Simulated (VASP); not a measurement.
# BiAsP2 with SCAN: from relaxation to properties, part 2 of 4

Aim: relax BiAsP2, then compute properties on the relaxed cell. The cell is invented: it takes the structure of a Materials Project entry for AsP (space group 160 there), with some of its atoms replaced by other elements, volume scaled by an estimate. It may not be a known or stable phase.

VASP 6.6.1; SCAN; plane waves and PAW (Bi_d, As, P); invented cell.

Still holding for the runs below: The k-mesh is coarse for a metal.

So far. Step 2 (Rough relaxation of the start cell): It ends with a largest force of 0.017 eV/Å and a pressure of -0.02 GPa.

### Step 3. Relaxing cell and atoms (SCAN)

Properties are meant for the cell that this level of theory prefers, so cell and atoms are relaxed first (ISIF = 3) until forces and stress are small; EDIFFG sets the threshold.

INCAR reads:

```
SYSTEM = BiAsP2
PREC = Accurate
ENCUT = 400
EDIFF = 1E-06
NELM = 100
ISMEAR = 0
SIGMA = 0.05
LREAL = .FALSE.
ALGO = Normal
METAGGA = SCAN
LASPH = .TRUE.
NBANDS = 21
LORBIT = 11
LWAVE = .FALSE.
LCHARG = .FALSE.
KPAR = 2
IBRION = 2
NSW = 60
ISIF = 3
EDIFFG = -0.01
```

POSCAR reads:

```
BiAsP2
1.0
    3.7919566496     -1.9313516158      0.0263754877
    3.7919566496      1.9313516158      0.0263754877
   -2.0653511107      0.0000000000      6.2857485570
Bi As P
1 1 2
Direct
    0.8536223399      0.8536223399      0.6153432407
    0.3241174586      0.3241174586      0.1133752438
    0.1553464576      0.1553464576      0.3637230303
    0.6669137439      0.6669137439      0.9075584853
```

KPOINTS reads:

```
Automatic mesh
0
Gamma
7 7 4
0 0 0
```

PAW data sets: Bi_d, As and P (PBE family, release 64).

Started as:

```
$ mpirun -np 2 vasp_std
```

Log:

```text
[banner, memory and clock lines left out]
running    2 mpi-ranks, on    1 nodes
 distrk:  each k-point on    1 cores,    2 groups
 distr:  one band on    1 cores,    1 groups

 POSCAR found type information on POSCAR BiAsP
 POSCAR found :  3 types and       4 ions
 [... a notice as in an earlier step ...]

 LDA part: xc-table for (None), standard interpolation
 POSCAR, INCAR and KPOINTS ok, starting setup
 FFT: planning ... GRIDC
 FFT: planning ... GRID_SOFT
 FFT: planning ... GRID
 WAVECAR not read
 entering main loop
       N       E                     dE             d eps       ncg     rms          rms(c)
DAV:   1     0.109711206105E+03    0.10971E+03   -0.12459E+04  2520   0.120E+03
DAV:   2    -0.105393562023E+03   -0.21510E+03   -0.20592E+03  2685   0.317E+02
DAV:   3    -0.124415360468E+03   -0.19022E+02   -0.18325E+02  3264   0.102E+02
DAV:   4    -0.125022484202E+03   -0.60712E+00   -0.60282E+00  3062   0.198E+01
DAV:   5    -0.125043632285E+03   -0.21148E-01   -0.21140E-01  3561   0.368E+00    0.588E+00
DAV:   6    -0.118846805550E+03    0.61968E+01   -0.18149E+00  2953   0.177E+01    0.363E+00
DAV:   7    -0.118845113300E+03    0.16923E-02   -0.24143E-01  2695   0.439E+00    0.174E+00
DAV:   8    -0.118856528620E+03   -0.11415E-01   -0.37787E-02  2975   0.179E+00    0.305E-01
DAV:   9    -0.118855582238E+03    0.94638E-03   -0.52110E-03  3078   0.526E-01    0.148E-01
DAV:  10    -0.118855631926E+03   -0.49688E-04   -0.67497E-04  2984   0.215E-01    0.605E-02
DAV:  11    -0.118855579663E+03    0.52263E-04   -0.11680E-04  2828   0.893E-02    0.280E-02
DAV:  12    -0.118855562534E+03    0.17129E-04   -0.57411E-05  3154   0.666E-02    0.128E-02
DAV:  13    -0.118855559494E+03    0.30395E-05   -0.51038E-06  3066   0.192E-02    0.634E-03
DAV:  14    -0.118855553919E+03    0.55749E-05   -0.15974E-06  1935   0.108E-02    0.192E-03
DAV:  15    -0.118855554356E+03   -0.43607E-06   -0.31050E-07  1420   0.480E-03
   1 F= -.11885555E+03 E0= -.11885529E+03  d E =-.118856E+03
 curvature:   0.00 expect dE= 0.000E+00 dE for cont linesearch  0.000E+00
 trial: gam= 0.00000 g(F)=  0.155E-02 g(S)=  0.794E-03 ort = 0.000E+00 (trialstep = 0.100E+01)
 search vector abs. value=  0.235E-02
 bond charge predicted
       N       E                     dE             d eps       ncg     rms          rms(c)
DAV:   1    -0.118858130059E+03   -0.25761E-02   -0.17029E-01  2899   0.324E+00    0.229E-01
DAV:   2    -0.118857410247E+03    0.71981E-03   -0.10775E-02  3037   0.960E-01    0.125E-01
DAV:   3    -0.118856826455E+03    0.58379E-03   -0.19219E-03  3267   0.488E-01    0.432E-02
DAV:   4    -0.118856817347E+03    0.91079E-05   -0.20597E-04  3244   0.120E-01    0.221E-02
DAV:   5    -0.118856817772E+03   -0.42497E-06   -0.28724E-05  3073   0.450E-02    0.762E-03
DAV:   6    -0.118856820741E+03   -0.29684E-05   -0.36025E-06  2593   0.169E-02    0.332E-03
DAV:   7    -0.118856822972E+03   -0.22314E-05   -0.84327E-07  1595   0.886E-03    0.103E-03
DAV:   8    -0.118856823586E+03   -0.61389E-06   -0.22199E-07  1410   0.511E-03
   2 F= -.11885682E+03 E0= -.11885659E+03  d E =-.126923E-02
[... from here on, the cycles between the ionic steps are left out ...]
   3 F= -.11885683E+03 E0= -.11885660E+03  d E =-.127883E-02
   4 F= -.11885740E+03 E0= -.11885717E+03  d E =-.570504E-03
   5 F= -.11885742E+03 E0= -.11885719E+03  d E =-.589761E-03
   6 F= -.11885740E+03 E0= -.11885716E+03  d E =-.562871E-03
   7 F= -.11885742E+03 E0= -.11885719E+03  d E =-.583972E-03
   8 F= -.11885755E+03 E0= -.11885731E+03  d E =-.128263E-03
   9 F= -.11885756E+03 E0= -.11885733E+03  d E =-.139573E-03
  10 F= -.11885767E+03 E0= -.11885744E+03  d E =-.117394E-03
  11 F= -.11885773E+03 E0= -.11885750E+03  d E =-.176801E-03
  12 F= -.11885776E+03 E0= -.11885753E+03  d E =-.312327E-04
  13 F= -.11885777E+03 E0= -.11885754E+03  d E =-.374625E-04
  14 F= -.11885779E+03 E0= -.11885756E+03  d E =-.535533E-04
 curvature:  -1.73 expect dE=-0.365E-04 dE for cont linesearch -0.180E-06
 trial: gam= 0.66965 g(F)=  0.123E-04 g(S)=  0.879E-05 ort =-0.260E-05 (trialstep = 0.129E+01)
 search vector abs. value=  0.467E-04
 bond charge predicted
       N       E                     dE             d eps       ncg     rms          rms(c)
DAV:   1    -0.118857825504E+03   -0.39197E-04   -0.37830E-03  2653   0.427E-01    0.325E-02
DAV:   2    -0.118857813974E+03    0.11530E-04   -0.20513E-04  3079   0.127E-01    0.174E-02
DAV:   3    -0.118857804814E+03    0.91594E-05   -0.33784E-05  2960   0.684E-02    0.640E-03
DAV:   4    -0.118857803907E+03    0.90680E-06   -0.54030E-06  3051   0.194E-02
  15 F= -.11885780E+03 E0= -.11885757E+03  d E =-.168184E-04
 trial-energy change:   -0.000017  1 .order   -0.000019   -0.000025   -0.000013
 step:   2.7978(harm=  2.7978)  dis= 0.00196  next Energy=  -118.857814 (dE=-0.271E-04)
 reached required accuracy - stopping structural energy minimisation
```

It took 27 min on 2 MPI ranks of AMD EPYC 7R43, shared host; peak memory 0.45 GiB.

From OUTCAR (step 3):

```text
  LATTYP: Found a base centered monoclinic cell.
 ALAT       =     7.5840967554
 B/A-ratio  =     0.5093161857
 C/A-ratio  =     0.8724001092
 COS(beta)  =    -0.3055424298

The static configuration has the point symmetry C_1h.

 Found     60 irreducible k-points:

   k-points           NKPTS =     60   k-points in BZ     NKDIM =     60   number of bands    NBANDS=     21

   dimension x,y,z NGX =    28 NGY =   28 NGZ =   48
   dimension x,y,z NGXF=    56 NGYF=   56 NGZF=   96

   ENCUT  =  400.0 eV  29.40 Ry    5.42 a.u.   6.94  6.94 10.79*2*pi/ulx,y,z

   NELECT =      30.0000    total number of electrons

 E-fermi :   6.5168

 k-point     1 :       0.0000    0.0000    0.0000
  band No.  band energies     occupation
    ...
     12       4.0775      2.00000
     13       4.5395      2.00000
     14       4.8413      2.00000
     15       5.9222      2.00000
     16       6.2188      2.00000
     17       7.1186      0.00000
     18       7.9119      0.00000
     19       8.6687      0.00000
     20       9.5877      0.00000
     21       9.7123      0.00000

 k-point     2 :       0.1429   -0.0000    0.0000
  band No.  band energies     occupation
    ...
     11       3.1592      2.00000
     12       3.8143      2.00000
     13       4.2569      2.00000
     14       4.7635      2.00000
     15       5.1640      2.00000
     16       7.3895      0.00000
     17       7.6193      0.00000
     18       8.3361      0.00000
     19       9.2146      0.00000
     20       9.5199      0.00000
    ...

  Total       -0.0127960     -0.0132823      0.0115958      0.0000000      0.0000000     -0.0030676
  in kB       -0.2232737     -0.2317597      0.2023315      0.0000000      0.0000000     -0.0535253
  external PRESSURE =      -0.0842340 kB  Pullay stress =       0.0000000 kB

  energy-cutoff  :      400.00
  volume of cell :       91.82
      direct lattice vectors                 reciprocal lattice vectors
     3.764457350 -1.930077439  0.015212974     0.132645495 -0.259056963  0.043495097
     3.764457350  1.930077439  0.015212974     0.132645495  0.259056963  0.043495097
    -2.069244334  0.000000000  6.310502992    -0.000639547  0.000000000  0.158256263

 POSITION                                       TOTAL-FORCE (eV/Angst)
 -----------------------------------------------------------------------------------
      5.16171      0.00000      3.91451        -0.006459      0.000000      0.001459
      2.20771      0.00000      0.73854         0.001559      0.000000     -0.001151
      0.40561      0.00000      2.29447         0.000175      0.000000     -0.006372
      3.14432      0.00000      5.73434         0.004725      0.000000      0.006064
 -----------------------------------------------------------------------------------
    total drift:                               -0.007596     -0.000000     -0.001198

  FREE ENERGIE OF THE ION-ELECTRON SYSTEM (eV)
  ---------------------------------------------------
  free  energy   TOTEN  =      -118.8578039073 eV

  energy  without entropy=     -118.8573440740  energy(sigma->0) =     -118.85757399

 total charge
# of ion       s       p       d       tot
------------------------------------------
    1        1.588   1.272   9.947  12.807
    2        1.310   1.309   0.060   2.679
    3        1.090   1.355   0.000   2.445
    4        1.087   1.345   0.000   2.432
--------------------------------------------------
tot          5.075   5.281  10.007  20.363

[... 2 parts as in an earlier step ...]

[... 7 further parts left out ...]
```

Relaxation path:

```csv
step,energy less that of the first step (eV),largest force (eV/Å),pressure (GPa),volume (Å³)
1,0.0000,0.1243,0.10,92.28
2,-0.0013,0.0437,-0.16,92.48
3,-0.0013,0.0336,-0.19,92.51
4,-0.0019,0.0208,-0.01,92.22
5,-0.0019,0.0242,0.00,92.17
6,-0.0018,0.0320,0.07,92.09
7,-0.0019,0.0268,0.03,92.15
8,-0.0020,0.0193,-0.02,92.14
9,-0.0020,0.0181,-0.05,92.14
10,-0.0021,0.0117,-0.03,92.07
11,-0.0022,0.0200,-0.01,91.97
12,-0.0022,0.0149,-0.02,91.92
13,-0.0022,0.0157,0.02,91.79
14,-0.0022,0.0104,0.01,91.84
15,-0.0023,0.0077,-0.01,91.82
```

```
     cell as run  before   after  change
           a (Å)   4.256   4.230  -0.6 %
           b (Å)   4.256   4.230  -0.6 %
           c (Å)   6.616   6.641  +0.4 %
           α (°)  105.80  105.89  +0.1 %
           β (°)  105.80  105.89  +0.1 %
           γ (°)   53.98   54.29  +0.6 %
volume (Å³/atom)   23.07   22.96  -0.5 %
```

The atoms that moved most (Å, as changes of fractional coordinates times the final cell):

| atom | dx | dy | dz | length |
| --- | --- | --- | --- | --- |
| As2 | 0.002 | 0.000 | 0.013 | 0.013 |
| P4 | 0.001 | 0.000 | -0.013 | 0.013 |
| P3 | -0.011 | 0.000 | -0.006 | 0.013 |
| Bi1 | 0.008 | 0.000 | 0.005 | 0.010 |

The relaxed structure:

```
Bi As P
1.0
     3.76446   -1.93008    0.01521
     3.76446    1.93008    0.01521
    -2.06924    0.00000    6.31050
Bi As P
1 1 2
Direct
  0.85494 0.85494 0.61620
  0.32497 0.32497 0.11547
  0.15360 0.15360 0.36285
  0.66649 0.66649 0.90548
```

This step gave:

* irreducible k-points: 60
* free energy (TOTEN): -118.8578 eV
* energy at zero smearing: -118.8576 eV
* Fermi energy: 6.517 eV
* pressure: -0.008423 GPa
* SCF cycles over all ionic steps: 107

It ends with a largest force of 0.008 eV/Å and a pressure of -0.01 GPa.

[end of part 2 of 4]

[Lines on the potential files, build, host, timing and source positions are cut from VASP's logs without a mark.]

[Logs are printed without paths, hosts, clocks, repeated set-up lines and the standing remarks that a program may print on its own settings, such as how far it seeks lower states.]

[Hosts, paths, dates, database ids (printed as entryN), source tags and the programs' standing remarks are cut or masked in the printed files.]

[A measured line is paired with the nearest computed mode of its activity, which favours agreement.]

[In band tables of VASP the shares of atoms and orbitals are scaled to a sum of 1 inside the atoms' spheres.]
